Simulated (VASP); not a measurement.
```xyz
12
Lattice="4.2219 0.0000 0.0000 -2.1110 3.6563 0.0000 0.0000 0.0000 28.6704" Properties=species:S:1:pos:R:3 pbc="T T T"
Cd     0.0000     0.0000     0.0000
Cd     2.1110     1.2188    21.5014
Cd     0.0000     2.4375     7.1690
Cd     0.0000     0.0000    14.3352
I      0.0000     0.0000     8.8640
I      0.0000     0.0000    19.8064
I      2.1110     1.2188    12.6465
I      0.0000     2.4375    16.0239
I      0.0000     2.4375    23.1981
I      2.1110     1.2188     5.4723
I      2.1110     1.2188    26.9817
I      0.0000     2.4375     1.6887
```

Calculation: revPBE GGA, VASP's PBE PAW potentials (set 64) (plane waves; VASP 6.6.1). Numerical set-up: 300 eV cut-off, 8×8×1 Γ-centred mesh, Gaussian smearing of 0.020 eV, potentials Cd I.

At this cut-off the stress carries a Pulay error, which pulls relaxed volumes low.

Q: Give the stress tensor in GPa (positive for a compressed cell).

A: 
```
3.68  0.00  0.00
0.00  3.68  0.00
0.00  0.00  3.35
```
The pressure is its mean diagonal, 3.57 GPa.

The structure comes from a computed database's CdI2 entry; how it stands against other phases isn't given here. The cell was not relaxed at this level.
